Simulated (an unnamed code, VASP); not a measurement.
## GaP: VASP beside the unnamed code

One calculation is typed for both programs; each brings its own data sets and cutoff. How far apart do they land? The cell is generated by rule, not measured, and may not be a known phase. The structure shown is the end of the unnamed-code relaxation below.

Main program and level: unnamed code; plane waves, with VASP 6.6.1 beside it; single point at LDA.

### Step 1. The starting structure

It takes space group R3m (No. 160, trigonal). The conventional cell has a = 3.896 Å, b = 3.896 Å, c = 9.247 Å, α = 90.00°, β = 90.00°, γ = 120.00°. Ga has 4 P at 2.34 to 2.37 Å nearest. Nearest to P lie 4 Ga at 2.34 to 2.37 Å. Farther neighbours are not listed.

### Step 2. The unnamed code: relaxation, LDA

The unnamed code runs on its default PAW (the set named soft_2) files.

This run makes the geometry at which the two programs are then compared.

The input, input.yaml:

```yaml
crystal:
  lattice:
    - [3.896, 0.0, 0.0]
    - [-1.948, 3.3740349731, 0.0]
    - [0.0, 0.0, 9.543871488]
  atoms:
    - { symbol: Ga, position: [0.0, 0.0, 0.0] }
    - { symbol: P, position: [0.0, 0.0, 0.25] }
    - { symbol: Ga, position: [0.3333333333, 0.6666666667, 0.3333333333] }
    - { symbol: P, position: [0.3333333333, 0.6666666667, 0.5833333333] }
    - { symbol: Ga, position: [0.6666666667, 0.3333333333, 0.6666666667] }
    - { symbol: P, position: [0.6666666667, 0.3333333333, 0.9166666667] }
kpoints:
  mp_grid: { grid: [8, 8, 4] }
scf:
  occupations: { method: fixed }
  max_iter: 120
hamiltonian:
  xc: lda
output: {}
relax:
  f_tol: 0.01
  max_steps: 40
  cell: { fix: [a, b, angles] }
```

On the command line:

```bash
$ dft run input.yaml --threads 4 --pin off --max-ram 10240MiB --backend cpu --events-out ev --progress --plain --runs-dir out
```

Numbers of over 12 decimals in the logs are rounded to 6 here.

Output:

```text
Engine: dft, x86_64-unknown-linux-gnu
Pseudopotentials: kind: paw
Pseudopotential: Ga, paw, valence charge 13, recommended cutoff 420 eV (normal), Ga.paw
Pseudopotential: P, paw, valence charge 5, recommended cutoff 420 eV (normal), P.paw
Functional definition: SPW92
  exchange = slater_x
  correlation = pw_c
Crystal: 6 atoms, lattice volume = 125.456 Å³
Basis set: ecut = 420 eV, 2515 PW (Γ)
Bands: 33, of which v1, the nominal top of the filled ones, is band 27 counted from 1 (26 counted from 0)
Symmetry: 18 space group operations
Space group: R3m (ITA 160), of the structure as read, at distance tolerance 5.0e-5 Å
k-points: 35 of 256 (time reversal used)
Non-local potential: Ga, projectors of the file, l = 0: 2, l = 1: 2, l = 2: 3, l = 3: 1
Non-local potential: P, projectors of the file, l = 0: 2, l = 1: 2, l = 2: 2
PAW form: soft (Blöchl's): semilocal exchange-correlation on the pseudo side does not see the compensation charge
PAW frozen core: Ga, regenerated for the run's functional, and the local potential with it (the file was generated under x = pbe(κ = 0.804, μ = 0.219515), c = pbe(β = 0.066725))
PAW frozen core: P, regenerated for the run's functional, and the local potential with it (the file was generated under x = pbe(κ = 0.804, μ = 0.219515), c = pbe(β = 0.066725))
PAW one-centre angular grid: Ga, 590 points (default); XC on 64 Gauss nodes
PAW one-centre angular grid: P, 110 points (default); XC on 64 Gauss nodes
Initial density: superposition of atomic densities (neutral atoms: chi_scale 0, normalization atom), corrected by the library's trained network
Initial wavefunctions: pseudopotential atomic-orbital guess
Functional: x = slater, c = lda
SCF iter   1: F=—  HF=-13301.189748 eV  |F-HF|=—  |Δ(HF+E_count)|=         —  Δρ=6.55e-3  dr2=5.60e-2  ethr=1.77e-3  ⟨swp⟩=5.5  Hψ=4338  notcnv=0  defer=110
preconditioner: auto → Resta (q_TF=auto, 2.371 Å⁻¹)  ε∞=4.1  [insulator: Δε(μ)=1.298 eV  Ē_g=13.792 eV  n_scr=36 (ndim 8)  ℏωp=24.4 eV  f_vac=0.017  ε∞_Penn≈4.1]
SCF iter   2: F=—  HF=-13301.170179 eV  |F-HF|=—  |Δ(HF+E_count)|=   1.96e-2  Δρ=3.41e-3  dr2=1.12e-2  ethr=1.04e-4  ⟨swp⟩=2.3  Hψ=1747  notcnv=0  defer=134
SCF iter   3: F=—  HF=-13301.167855 eV  |F-HF|=—  |Δ(HF+E_count)|=   2.32e-3  Δρ=8.39e-4  dr2=7.93e-4  ethr=2.08e-5  ⟨swp⟩=2.6  Hψ=2148  notcnv=0  defer=99
automatic band count: iteration 3 solves 32 bands in place of 33: the levels show a gap, and the empty bands left out lie too high to hold charge; the band table lists the bands solved (type scf.n_extra_bands for more)
SCF iter   4: F=—  HF=-13301.167391 eV  |F-HF|=—  |Δ(HF+E_count)|=   4.63e-4  Δρ=3.29e-4  dr2=1.49e-4  ethr=1.47e-6  ⟨swp⟩=2.0  Hψ=2117  notcnv=0  defer=99
SCF iter   5: F=—  HF=-13301.167387 eV  |F-HF|=—  |Δ(HF+E_count)|=   4.64e-6  Δρ=9.51e-5  dr2=1.73e-5  ethr=2.76e-7  ⟨swp⟩=2.1  Hψ=2040  notcnv=0  defer=96
SCF iter   6: F=—  HF=-13301.167385 eV  |F-HF|=—  |Δ(HF+E_count)|=   1.95e-6  Δρ=1.75e-5  dr2=4.56e-7  ethr=3.20e-8  ⟨swp⟩=2.7  Hψ=2104  notcnv=0  defer=94
SCF iter   7: F=-13301.167385 eV  HF=-13301.167385 eV  |F-HF|=2.21e-9  |Δ(HF+E_count)|=   1.47e-7  Δρ=1.95e-6  dr2=4.46e-9  ethr=1.85e-10  ⟨swp⟩=5.0  Hψ=4171  notcnv=0
SCF 1 converged in 7 iterations: F = -13301.167385 eV  dr2 = 4.46e-9
  greatest PAW one-centre occupation: 0.994 electrons in one spin orbital (limit 2), on the Ga atom at site 4 (counted from 0), in its partial waves of l = 2
relax step   1: F+E_penalty+E_count = -13301.16738502 eV  Δ(F+E_penalty+E_count) = +0.000e0 eV  max|allowed force component| = 1.420e-4 eV/Å  Δτ_max = 0.0000 Å  P = -5.080 GPa  Ω = 125.456 Å³  fix = [a, b, alpha, beta, gamma]  reactions: a -5.069, b -5.069 GPa  (7 SCF iters, dr2 threshold 1.00e-7 eV, accepted)
[...]
relax step   2: F+E_penalty+E_count = -13301.23039854 eV  Δ(F+E_penalty+E_count) = -6.301e-2 eV  max|allowed force component| = 9.737e-2 eV/Å  Δτ_max = 0.0182 Å  P = -2.908 GPa  Ω = 121.685 Å³  energy of the carried Pulay correction = +9.494e-4 eV  fix = [a, b, alpha, beta, gamma]  reactions: a -4.084, b -4.084 GPa  (6 SCF iters, dr2 threshold 6.00e-7 eV, accepted)
[...]
relax step   3: F+E_penalty+E_count = -13301.23181485 eV  Δ(F+E_penalty+E_count) = -1.416e-3 eV  max|allowed force component| = 3.088e-2 eV/Å  Δτ_max = 0.0028 Å  P = -2.790 GPa  Ω = 121.532 Å³  energy of the carried Pulay correction = +9.887e-4 eV  fix = [a, b, alpha, beta, gamma]  reactions: a -4.140, b -4.140 GPa  (3 SCF iters, dr2 threshold 6.00e-7 eV, accepted)
[...]
relax step   4: F+E_penalty+E_count = -13301.23195442 eV  Δ(F+E_penalty+E_count) = -1.396e-4 eV  max|allowed force component| = 4.758e-4 eV/Å  Δτ_max = 0.0017 Å  P = -2.792 GPa  Ω = 121.551 Å³  energy of the carried Pulay correction = +9.838e-4 eV  fix = [a, b, alpha, beta, gamma]  reactions: a -4.190, b -4.190 GPa  (4 SCF iters, dr2 threshold 5.96e-8 eV, accepted)
[...]
relax step   5: F+E_penalty+E_count = -13301.23108403 eV  Δ(F+E_penalty+E_count) = +8.704e-4 eV  max|allowed force component| = 6.020e-4 eV/Å  Δτ_max = 0.0000 Å  P = -2.796 GPa  Ω = 121.551 Å³  fix = [a, b, alpha, beta, gamma]  reactions: a -4.191, b -4.191 GPa  stress off target by 5.09e-3 GPa on what of the cell is left free  SCF on the basis re-selected at this cell (its energy is not comparable with the rows above)  (6 SCF iters)
basis re-selected at this cell: Δ(F+E_penalty+E_count) = +8.704e-4 eV, ΔP = -0.004 GPa vs the last step (what re-selecting the basis moved, of the pressure what is left beyond the Pulay correction that the steps carried, after the strain that the cell walked since its last selection, with what the two solves' SCF thresholds leave and, on support functions, any second-order correction that the steps lacked; it is no m [...]
SCF converged after 6 iterations
Free energy (F): -13301.231084 eV
Harris-Foulkes:  -13301.231084 eV  (|F-HF|=5.46e-12)
Internal energy: -13301.231084 eV  (E = F + TS)
E sigma→0 (E₀):  -13301.231084 eV
Fermi energy:    6.971991 eV
--- Per-component energies (eV) ---
  E_band       = -193.785521
  E_kinetic    = 559.797482
  E_local      = -6619.608206  (includes V_loc(G=0)·N_el)
  E_nonlocal   = 1385.986169
  E_hartree    = 3052.916903
  E_xc         = -390.229371
  E_vxc        = -358.814457  (∫ρ·V_xc dr)
  E_paw        = -7358.897177  (= ΣΔE_a)
  E_vpaw       = -1266.979878  (= ΣTr[D̂ρ^β])
  E_aug_tail   = -0.000348  (compensation charges beyond the density's cutoff)
  E_ewald      = -3936.734029
  E_core_change = 5.537494  (= ΣΔE_core)
  E_smearing   = -0.000000  (= −TS)
  E_closure    = 0.000000  (closes the sum)
  Σ components = -13301.231084   (vs F -13301.231084, Δ=0.00e0)
--- Forces (eV/Å), atoms counted from 1 ---
  atom   1  Ga     0.00000000    -0.00000000    -0.00060210
  atom   2  P     -0.00000000     0.00000000     0.00060196
  atom   3  Ga    -0.00000000    -0.00000000    -0.00060210
  atom   4  P      0.00000000     0.00000000     0.00060196
  atom   5  Ga    -0.00000000    -0.00000000    -0.00060210
  atom   6  P     -0.00000000     0.00000000     0.00060196
  max |Σ_I F_I| component: 4.22e-7 eV/Å
--- Stress (GPa, compression-positive) ---
       -4.191011      -0.000000      -0.000000
        0.000000      -4.191011       0.000000
        0.000000       0.000000      -0.005095
  P = ⅓ Tr σ = -2.7957 GPa (-27.957 kbar)
--- Relaxed structure (4 steps of the walk, 4 accepted, 1 SCFs on fresh bases) ---
  F+E_penalty+E_count = -13301.23108403 eV   max|allowed force component| = 6.020e-4 eV/Å   (the final SCF, on the basis selected at the relaxed cell)
  cell:  # Å, volume = 121.5508 Å³
    - [3.896000, 0, 0]
    - [-1.948000, 3.374035, 0]
    - [0, 0, 9.246753]
  atoms:
    - { symbol: Ga, position: [0, 0, -0.00143123] }
    - { symbol: P, position: [0, 0, 0.251431] }
    - { symbol: Ga, position: [0.333333, 0.666667, 0.331902] }
    - { symbol: P, position: [0.333333, 0.666667, 0.584765] }
    - { symbol: Ga, position: [0.666667, 0.333333, 0.665235] }
    - { symbol: P, position: [0.666667, 0.333333, 0.918098] }
```

The job ended after 4.6 s (4 threads of AMD EPYC 9R45 (Zen 5), shared host; peak memory 0.51 GiB).

### Step 3. VASP: single point, LDA

The same cell, functional (in two slightly different forms) and mesh now go to VASP, with its own data sets and cutoff.

Lines of VASP's logs that name or quote its potential files are left out.

The input, INCAR:

```
SYSTEM = GaP
PREC = Accurate
ENCUT = 400
EDIFF = 1E-06
NELM = 100
ISMEAR = 0
SIGMA = 0.01
LREAL = .FALSE.
ALGO = Normal
GGA = CA
NBANDS = 33
LORBIT = 11
LWAVE = .FALSE.
LCHARG = .FALSE.
KPAR = 8
ISIF = 2
```

The input, POSCAR:

```
GaP
1.0
    3.8960000000      0.0000000000      0.0000000000
   -1.9480000000      3.3740349731      0.0000000000
    0.0000000000      0.0000000000      9.2467531757
Ga P
3 3
Direct
    0.0000000000      0.0000000000      0.9985687669
    0.3333333333      0.6666666667      0.3319021003
    0.6666666667      0.3333333333      0.6652354336
    0.0000000000      0.0000000000      0.2514312331
    0.3333333333      0.6666666667      0.5847645664
    0.6666666667      0.3333333333      0.9180978997
```

The input, KPOINTS:

```
Automatic mesh
0
Gamma
8 8 4
0 0 0
```

Potentials, in the order of the species: Ga_d and P (LDA family, release 64).

On the command line:

```bash
$ mpirun -np 8 vasp_std
```

Output:

```text
[banner, memory and clock lines left out]
running    8 mpi-ranks, on    1 nodes
 distrk:  each k-point on    1 cores,    8 groups
 distr:  one band on    1 cores,    1 groups

 POSCAR found type information on POSCAR GaP
 POSCAR found :  2 types and       6 ions
|                                                                             |
|           W    W    AA    RRRRR   N    N  II  N    N   GGGG   !!!           |
|           W    W   A  A   R    R  NN   N  II  NN   N  G    G  !!!           |
|           W    W  A    A  R    R  N N  N  II  N N  N  G       !!!           |
|           W WW W  AAAAAA  RRRRR   N  N N  II  N  N N  G  GGG   !            |
|           WW  WW  A    A  R   R   N   NN  II  N   NN  G    G                |
|           W    W  A    A  R    R  N    N  II  N    N   GGGG   !!!           |
|                                                                             |
|     For optimal performance we recommend to set                             |
|       NCORE = 2 up to number-of-cores-per-socket                            |
|     NCORE specifies how many cores store one orbital (NPAR=cpu/NCORE).      |
|     This setting can greatly improve the performance of VASP for DFT.       |
|     The default, NCORE=1 might be grossly inefficient on modern             |
|     multi-core architectures or massively parallel machines. Do your        |
|     Unfortunately you need to use the default for GW and RPA                |
|     calculations (for HF NCORE is supported but not extensively tested      |
|     yet).                                                                   |
|                                                                             |

 LDA part: xc-table for (Slater(with rela. corr.)+CA(PZ))
 , standard interpolation
 POSCAR, INCAR and KPOINTS ok, starting setup
 FFT: planning ... GRIDC
 FFT: planning ... GRID_SOFT
 FFT: planning ... GRID
 WAVECAR not read
 entering main loop
       N       E                     dE             d eps       ncg     rms          rms(c)
DAV:   1     0.373892957844E+03    0.37389E+03   -0.22624E+04  2391   0.208E+03
DAV:   2     0.202378604834E+02   -0.35366E+03   -0.34541E+03  2438   0.479E+02
DAV:   3    -0.299292738005E+02   -0.50167E+02   -0.49565E+02  2646   0.144E+02
DAV:   4    -0.321910026631E+02   -0.22617E+01   -0.22533E+01  3011   0.320E+01
DAV:   5    -0.322453056936E+02   -0.54303E-01   -0.54250E-01  3111   0.465E+00    0.753E+00
DAV:   6    -0.314317568640E+02    0.81355E+00   -0.15667E+00  3284   0.147E+01    0.459E+00
DAV:   7    -0.312979762438E+02    0.13378E+00   -0.70113E-01  2778   0.382E+00    0.146E+00
DAV:   8    -0.312883313399E+02    0.96449E-02   -0.12143E-01  2960   0.389E+00    0.268E-01
DAV:   9    -0.312875631437E+02    0.76820E-03   -0.13884E-02  3270   0.183E+00    0.124E-01
DAV:  10    -0.312875137408E+02    0.49403E-04   -0.13869E-03  2996   0.374E-01    0.391E-02
DAV:  11    -0.312875593699E+02   -0.45629E-04   -0.25693E-04  3425   0.100E-01    0.223E-02
DAV:  12    -0.312875536358E+02    0.57341E-05   -0.23113E-05  2807   0.345E-02    0.172E-02
DAV:  13    -0.312875529920E+02    0.64378E-06   -0.21124E-06  2340   0.711E-03
   1 F= -.31287553E+02 E0= -.31287553E+02  d E =-.153626E-15
```

Parts of OUTCAR (step 3):

```text
ion  position               nearest neighbor table
   1  0.000  0.000  0.999-   4 2.34   6 2.37   6 2.37   6 2.37
   2  0.333  0.667  0.332-   5 2.34   4 2.37   4 2.37   4 2.37
   3  0.667  0.333  0.665-   6 2.34   5 2.37   5 2.37   5 2.37
   4  0.000  0.000  0.251-   1 2.34   2 2.37   2 2.37   2 2.37
   5  0.333  0.667  0.585-   2 2.34   3 2.37   3 2.37   3 2.37
   6  0.667  0.333  0.918-   3 2.34   1 2.37   1 2.37   1 2.37

  LATTYP: Found a hexagonal cell.
 ALAT       =     3.8960000000
 C/A-ratio  =     2.3733966057

 Subroutine GETGRP returns: Found  6 space group operations
 (whereof  6 operations were pure point group operations)

The static configuration has the point symmetry C_3v.

 Found     35 irreducible k-points:

   k-points           NKPTS =     35   k-points in BZ     NKDIM =     35   number of bands    NBANDS=     33

   dimension x,y,z NGX =    28 NGY =   28 NGZ =   60
   dimension x,y,z NGXF=    56 NGYF=   56 NGZF=  120

   ENCUT  =  400.0 eV  29.40 Ry    5.42 a.u.   6.35  6.35 15.08*2*pi/ulx,y,z

   NELECT =      54.0000    total number of electrons

 k-points in reciprocal lattice and weights: Automatic mesh
   0.00000000  0.00000000  0.00000000       0.004
   0.12500000  0.00000000  0.00000000       0.023
   0.25000000  0.00000000  0.00000000       0.023
   0.37500000  0.00000000  0.00000000       0.023
   0.50000000  0.00000000  0.00000000       0.012
   0.12500000  0.12500000  0.00000000       0.023
   0.25000000  0.12500000  0.00000000       0.047
   0.37500000  0.12500000  0.00000000       0.047
   0.25000000  0.25000000  0.00000000       0.023
[...]
0.25000000  0.25000000  0.50000000       0.023
   0.37500000  0.25000000  0.50000000       0.023

 average (electrostatic) potential at core
       1 -66.5671       2 -66.5671       3 -66.5671       4 -84.6374       5 -84.6374
       6 -84.6374

 E-fermi :   4.6893

 k-point     1 :       0.0000    0.0000    0.0000
  band No.  band energies     occupation
    ...
     23       3.4394      2.00000
     24       3.4394      2.00000
     25       4.4217      2.00000
     26       4.4217      2.00000
     27       4.6386      2.00000
     28       5.9472      0.00000
     29       5.9472      0.00000
     30       6.0804      0.00000
     31       8.1700      0.00000
     32       8.1700      0.00000
    ...

 k-point     2 :       0.1250    0.0000    0.0000
  band No.  band energies     occupation
    ...
     23       2.9120      2.00000
     24       2.9634      2.00000
     25       3.5088      2.00000
     26       4.0869      2.00000
     27       4.3772      2.00000
     28       6.8340      0.00000
     29       6.8955      0.00000
     30       6.9627      0.00000
     31       8.4053      0.00000
     32       8.6756      0.00000
    ...

 k-point     3 :       0.2500    0.0000    0.0000
  band No.  band energies     occupation
    ...
     23       1.8007      2.00000
     24       2.2829      2.00000
     25       3.2020      2.00000
     26       3.4797      2.00000
     27       3.6939      2.00000
     28       6.5937      0.00000
     29       7.1760      0.00000
     30       7.3961      0.00000
     31       8.4109      0.00000
     32       8.8413      0.00000
    ...

  Total       -3.2847685     -3.2847685     -0.1041534     -0.0000000      0.0000000      0.0000000
  in kB      -43.2969747    -43.2969747     -1.3728599     -0.0000000      0.0000000      0.0000000
  external PRESSURE =     -29.3222698 kB  Pullay stress =       0.0000000 kB

  energy-cutoff  :      400.00
  volume of cell :      121.55
      direct lattice vectors                 reciprocal lattice vectors
     3.896000000  0.000000000  0.000000000     0.256673511  0.148190521  0.000000000
    -1.948000000  3.374034973  0.000000000     0.000000000  0.296381042  0.000000000
     0.000000000  0.000000000  9.246753176     0.000000000  0.000000000  0.108146068

 POSITION                                       TOTAL-FORCE (eV/Angst)
 -----------------------------------------------------------------------------------
      0.00000      0.00000      9.23352         0.000000     -0.000000     -0.001027
     -0.00000      2.24936      3.06902         0.000000     -0.000000     -0.001027
      1.94800      1.12468      6.15127        -0.000000     -0.000000     -0.001027
      0.00000      0.00000      2.32492        -0.000000      0.000000      0.001027
     -0.00000      2.24936      5.40717         0.000000      0.000000      0.001027
      1.94800      1.12468      8.48942         0.000000      0.000000      0.001027
 -----------------------------------------------------------------------------------
    total drift:                                0.000001      0.000001      0.003836

  FREE ENERGIE OF THE ION-ELECTRON SYSTEM (eV)
  ---------------------------------------------------
  free  energy   TOTEN  =       -31.2875529920 eV

  energy  without entropy=      -31.2875529920  energy(sigma->0) =      -31.28755299

 total charge
# of ion       s       p       d       tot
------------------------------------------
    1        0.876   0.857  10.010  11.743
    2        0.876   0.857  10.010  11.743
    3        0.876   0.857  10.010  11.743
    4        1.025   1.511   0.000   2.537
    5        1.025   1.511   0.000   2.537
    6        1.025   1.511   0.000   2.537
--------------------------------------------------
tot          5.703   7.106  30.030  42.839

[... 3 further parts left out ...]
```

The run ends at a pressure of -2.93 GPa, with forces up to 0.0010 eV/Å.

### Step 4. Side by side

Known differences besides the potentials themselves: the two LDA forms differ slightly; fixed occupations in the unnamed code, narrow Gaussian smearing in VASP; the cutoff is 420 eV in the unnamed code and 400 eV in VASP; VASP's log shows a relativistic correction to its local exchange, the unnamed code's none; the unnamed code's pressure holds a Pulay correction, VASP's none. Total energies have different zeros and are not compared.

The two programs side by side:

| quantity | unnamed code | VASP | difference |
| --- | --- | --- | --- |
| pressure (GPa) | -2.80 | -2.93 | +0.14 |
| gap on the k mesh (eV) | 1.045 | 1.058 | -0.013 |

A gap on the mesh is an upper bound, since the band edges may lie between its points.

### Step 5. Outcome

| Item | Value |
| --- | --- |
| difference in gap on the k mesh (single point, LDA) | -0.013 eV |

**Reading.** The difference in gap on the k mesh is -0.013 eV (single point, LDA), within the 0.08 eV picked in this series as the mark of a large difference. Such differences can come from data sets, numerical settings and the points named under the comparisons, not from the functional's error against experiment.

[Lines on the potential files, build, host, timing and source positions are cut from VASP's logs without a mark.]

[Logs are printed without paths, hosts, clocks, repeated set-up lines and the standing remarks that a program may print on its own settings, such as how far it seeks lower states.]

[Hosts, paths, dates, database ids (printed as entryN), source tags and the programs' standing remarks are cut or masked in the printed files.]
